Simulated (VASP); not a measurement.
```
CELL_PARAMETERS angstrom
      0.00000     2.20065     2.18970
      2.18970     0.00000     2.18970
      2.18970     2.20065     0.00000
ATOMIC_POSITIONS crystal
  Si 0.00000 0.00000 0.00000
  C  0.25000 0.25000 0.25000
```

All values below come from PBE GGA, VASP's PBE PAW potentials (set 64) (plane waves; VASP). Numerical set-up: 600 eV cut-off, 10×10×10 Γ-centred mesh, Gaussian smearing of 0.050 eV, potentials Si C.

**Question.** What does the run give for the energy per atom (σ→0), pressure?

**Answer.** 
The energy per atom (σ→0) is -7531 meV/atom and the pressure comes out as -1.19 GPa.

Total energies compare only between runs with the same potentials, cut-off and functional.

The compound is SiC in the zinc blende structure. This cell was strained or had an atom moved on purpose.
